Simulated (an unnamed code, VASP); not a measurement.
# Si2Ni: VASP beside the unnamed code, part 2 of 2

One calculation is typed for both programs; each brings its own data sets. How far apart do they land? The structure shown is the end of the unnamed-code relaxation below.

VASP 6.6.1 and the unnamed code.

So far. Step 3 (VASP: single point, PBEsol, pair 1): The run ends at a pressure of 0.83 GPa.

### 6. VASP: single point, PBEsol, pair 2

Level of this step: PBEsol, no spin polarisation; plane waves and PAW (Ni, Si) (VASP).

The same cell, functional, mesh and smearing now go to VASP, with its own data sets.

The input, INCAR:

```
SYSTEM = Si2Ni
PREC = Accurate
ENCUT = 600
EDIFF = 1E-06
NELM = 120
ISMEAR = -1
SIGMA = 0.05
LREAL = .FALSE.
ALGO = Normal
GGA = PS
NBANDS = 24
LASPH = .TRUE.
LORBIT = 11
LWAVE = .FALSE.
LCHARG = .FALSE.
ISIF = 2
GGA_COMPAT = .FALSE.
KPAR = 2
```

The input, POSCAR:

```
Si2Ni
1.0
    3.8119130000      0.0000000000      0.0000000000
    0.0000000000      3.8119130000      0.0000000000
    0.0000000000      0.0000000000      5.3830885657
Ni Si
2 4
Direct
    0.0000000000      0.0000000000      0.0000000000
    0.5000000000      0.5000000000      0.5000000000
    0.5000000000      0.0000000000      0.2500000000
    0.5000000000      0.0000000000      0.7500000000
    0.0000000000      0.5000000000      0.7500000000
    0.0000000000      0.5000000000      0.2500000000
```

The input, KPOINTS:

```
Automatic mesh
0
Gamma
11 11 8
0 0 0
```

The projector-augmented-wave data sets are Ni and Si (PBE family, release 64).

Started as:

```sh
$ mpirun -np 2 vasp_std
```

Numbers of over 12 decimals in the logs are rounded to 6 here.

What it wrote:

```text
[banner, memory and clock lines left out]
running    2 mpi-ranks, on    1 nodes
[...]
[... a notice as in an earlier step ...]

 LDA part: xc-table for (Slater+PW92), standard interpolation
 POSCAR, INCAR and KPOINTS ok, starting setup
[...]
entering main loop
       N       E                     dE             d eps       ncg     rms          rms(c)
DAV:   1     0.203954608252E+03    0.20395E+03   -0.16978E+04  5040   0.175E+03
DAV:   2    -0.266423953390E+02   -0.23060E+03   -0.22198E+03  5080   0.336E+02
DAV:   3    -0.420862270387E+02   -0.15444E+02   -0.14997E+02  6528   0.985E+01
DAV:   4    -0.425217987465E+02   -0.43557E+00   -0.43416E+00  5928   0.159E+01
[...]
DAV:  13    -0.379656619262E+02    0.24400E-04   -0.24482E-04  7016   0.291E-01    0.222E-02
DAV:  14    -0.379656611324E+02    0.79372E-06   -0.22423E-05  7080   0.727E-02    0.344E-03
DAV:  15    -0.379656611991E+02   -0.66684E-07   -0.46197E-07  3816   0.708E-03
   1 F= -.37965661E+02 E0= -.37958532E+02  d E =-.142586E-01
```

Parts of OUTCAR (step 6):

```text
  Total        0.1094974      0.1094974      0.0373004      0.0000000      0.0000000      0.0000000
  in kB        2.2428334      2.2428334      0.7640227      0.0000000      0.0000000      0.0000000
  external PRESSURE =       1.7498965 kB  Pullay stress =       0.0000000 kB

 POSITION                                       TOTAL-FORCE (eV/Angst)
 -----------------------------------------------------------------------------------
      0.00000      0.00000      0.00000        -0.000000     -0.000000      0.000000
      1.90596      1.90596      2.69154         0.000000      0.000000     -0.000000
      1.90596      0.00000      1.34577        -0.000000     -0.000000      0.000000
      1.90596      0.00000      4.03732        -0.000000     -0.000000      0.000000
      0.00000      1.90596      4.03732        -0.000000     -0.000000      0.000000
      0.00000      1.90596      1.34577        -0.000000      0.000000      0.000000
 -----------------------------------------------------------------------------------
    total drift:                                0.000000      0.000000      0.000000

  FREE ENERGIE OF THE ION-ELECTRON SYSTEM (eV)
  ---------------------------------------------------
  free  energy   TOTEN  =       -37.9656611991 eV

  energy  without entropy=      -37.9514025761  energy(sigma->0) =      -37.95853189

[... 1 part as in an earlier step ...]

[... 2 further parts left out ...]
[key lines of the parts left out:]
E-fermi :  10.5066
```

The run ends at a pressure of 0.17 GPa.

### 7. Differences

What differs besides the data sets and the points named for the pairs above, as far as they apply: the data sets hold 52 valence electrons in the unnamed code (on its PAW soft_1 files) and 36 in VASP. Total energies have different zeros and are not compared.

Both answers:

| quantity | unnamed code | VASP | difference |
| --- | --- | --- | --- |
| pressure (GPa) | 0.06 | 0.17 | -0.11 |

### 8. The unnamed code: relaxation, PBEsol

This run makes the geometry at which the two programs are then compared. The cell compared in this pair holds 76.75 Å³, against 78.22 Å³ for the pair before.

The structure compared here is the end of the unnamed-code relaxation.

The input, input.yaml:

```yaml
crystal:
  lattice:
    - [3.69755561, 0.0, 0.0]
    - [0.0, 3.69755561, 0.0]
    - [0.0, 0.0, 5.487894462]
  atoms:
    - { symbol: Ni, position: [0.0, 0.0, 0.0] }
    - { symbol: Ni, position: [0.5, 0.5, 0.5] }
    - { symbol: Si, position: [0.5, 0.0, 0.25] }
    - { symbol: Si, position: [0.5, 0.0, 0.75] }
    - { symbol: Si, position: [0.0, 0.5, 0.75] }
    - { symbol: Si, position: [0.0, 0.5, 0.25] }
kpoints:
  mp_grid: { grid: [11, 11, 8] }
scf:
  occupations: { method: fermi_dirac, width: 0.05 }
hamiltonian:
  xc: pbesol
  pseudopotentials: { kind: paw, paw: { folder: soft_1 }, xc_functional: pbe }
basis:
  ecutwfc: 600
output:
  forces: true
  stress: true
relax:
  f_tol: 0.005
  max_steps: 70
  cell: { stress_tol: 0.02, p_target: 0, fix: [a, b, alpha, beta, gamma] }
```

Started as:

```sh
$ dft run input.yaml --threads 4 --pin off --max-ram 10240MiB --backend cpu --events-out ev --progress --plain --runs-dir out
```

What it wrote:

```text
[...]
Crystal: 6 atoms, lattice volume = 75.030 Å³
Basis set: ecut = 600 eV, 2533 PW (Γ), exchange–correlation on 60×60×90 points (8 copies of the dense FFT grid, shifted against one another)
Bands: 32, of which v1, the nominal top of the filled ones, is band 26 counted from 1 (25 counted from 0)
Symmetry: 32 space group operations
[...]
k-points: 105 of 968
[...]
cell:  # Å, volume = 76.7480 Å³
    - [3.69755561, 0, 0.0]
    - [0, 3.69755561, 0.0]
    - [0.0, 0.0, 5.613553]
  atoms:
    - { symbol: Ni, position: [0, 0, 0] }
    - { symbol: Ni, position: [0.5, 0.5, 0.5] }
    - { symbol: Si, position: [0.5, 0, 0.25] }
    - { symbol: Si, position: [0.5, 0, 0.750000] }
    - { symbol: Si, position: [0, 0.5, 0.750000] }
    - { symbol: Si, position: [0, 0.5, 0.25] }
[key lines of the parts left out:]
SCF converged after 6 iterations
Free energy (F): -14098.600556 eV
Fermi energy:    13.624464 eV
P = ⅓ Tr σ = 3.2788 GPa (32.788 kbar)
```

Wall time 19 s (4 threads of Intel Xeon Platinum 8375C at 2.90GHz (Ice Lake), shared host); peak memory 0.72 GiB.

### 9. VASP: single point, PBEsol, pair 3

The same cell, functional, mesh and smearing now go to VASP, with its own data sets.

INCAR is that of step 6.

POSCAR: that of step 6 with these lines changed.

```diff
@@ -2,5 +2,5 @@
 1.0
-    3.8119130000      0.0000000000      0.0000000000
-    0.0000000000      3.8119130000      0.0000000000
-    0.0000000000      0.0000000000      5.3830885657
+    3.6975556100      0.0000000000      0.0000000000
+    0.0000000000      3.6975556100      0.0000000000
+    0.0000000000      0.0000000000      5.6135527617
 Ni Si
```

KPOINTS is that of step 6.

Started as:

```sh
$ mpirun -np 2 vasp_std
```

What it wrote:

```text
[... set-up lines as in an earlier step ...]
 entering main loop
       N       E                     dE             d eps       ncg     rms          rms(c)
DAV:   1     0.206459298639E+03    0.20646E+03   -0.17043E+04  5048   0.176E+03
DAV:   2    -0.263119261877E+02   -0.23277E+03   -0.22392E+03  5096   0.340E+02
DAV:   3    -0.420447076400E+02   -0.15733E+02   -0.15258E+02  6448   0.998E+01
DAV:   4    -0.425049608970E+02   -0.46025E+00   -0.45627E+00  6064   0.161E+01
[...]
DAV:  13    -0.379027570602E+02    0.36344E-04   -0.25509E-04  7024   0.304E-01    0.192E-02
DAV:  14    -0.379027569180E+02    0.14220E-06   -0.22829E-05  7184   0.703E-02    0.316E-03
DAV:  15    -0.379027569542E+02   -0.36189E-07   -0.61855E-07  3848   0.843E-03
   1 F= -.37902757E+02 E0= -.37896059E+02  d E =-.133965E-01
```

Hardware: 2 MPI ranks of Intel Xeon Platinum 8488C (Sapphire Rapids), shared host.

OUTCAR, selected parts (step 9):

```text
  Total        2.3732915      2.3732915      0.0614325      0.0000000     -0.0000000      0.0000000
  in kB       49.5443831     49.5443831      1.2824522      0.0000000     -0.0000000      0.0000000
  external PRESSURE =      33.4570728 kB  Pullay stress =       0.0000000 kB

 POSITION                                       TOTAL-FORCE (eV/Angst)
 -----------------------------------------------------------------------------------
      0.00000      0.00000      0.00000        -0.000000      0.000000      0.000000
      1.84878      1.84878      2.80678         0.000000     -0.000000     -0.000000
      1.84878      0.00000      1.40339        -0.000000      0.000000      0.000000
      1.84878      0.00000      4.21016        -0.000000      0.000000      0.000000
      0.00000      1.84878      4.21016        -0.000000     -0.000000      0.000000
      0.00000      1.84878      1.40339        -0.000000      0.000000      0.000000
 -----------------------------------------------------------------------------------
    total drift:                                0.000000      0.000000      0.000000

  FREE ENERGIE OF THE ION-ELECTRON SYSTEM (eV)
  ---------------------------------------------------
  free  energy   TOTEN  =       -37.9027569542 eV

  energy  without entropy=      -37.8893604145  energy(sigma->0) =      -37.89605868

[... 1 part as in an earlier step ...]

[... 2 further parts left out ...]
[key lines of the parts left out:]
E-fermi :  10.7934
```

The run ends at a pressure of 3.35 GPa.

### 10. Side by side

What differs besides the data sets and the points named for the pairs above, as far as they apply: the data sets hold 52 valence electrons in the unnamed code (on its PAW soft_1 files) and 36 in VASP. Total energies have different zeros and are not compared.

Compared:

| quantity | unnamed code | VASP | difference |
| --- | --- | --- | --- |
| pressure (GPa) | 3.28 | 3.35 | -0.07 |

### 11. Summary of results

- difference in pressure (single point, PBEsol, pair 1): -0.10 GPa
- difference in pressure (single point, PBEsol, pair 2): -0.11 GPa
- difference in pressure (single point, PBEsol, pair 3): -0.067 GPa

What this shows: The difference in pressure is -0.11 GPa (single point, PBEsol, pair 2), within the 1 GPa picked in this series as the mark of a large difference. The data sets hold unlike numbers of valence electrons (52 in the unnamed code and 36 in VASP), so part of the differences may come from the potentials. How closely two codes agree says nothing of how well the functional describes the real material.

[Lines on the potential files, build, host, timing and source positions are cut from VASP's logs without a mark.]

[Logs are printed without paths, hosts, clocks, repeated set-up lines and the standing remarks that a program may print on its own settings, such as how far it seeks lower states.]

[Hosts, paths, dates, database ids (printed as entryN), source tags and the programs' standing remarks are cut or masked in the printed files.]

[VASP runs that did not converge can be left out without a line of their own.]
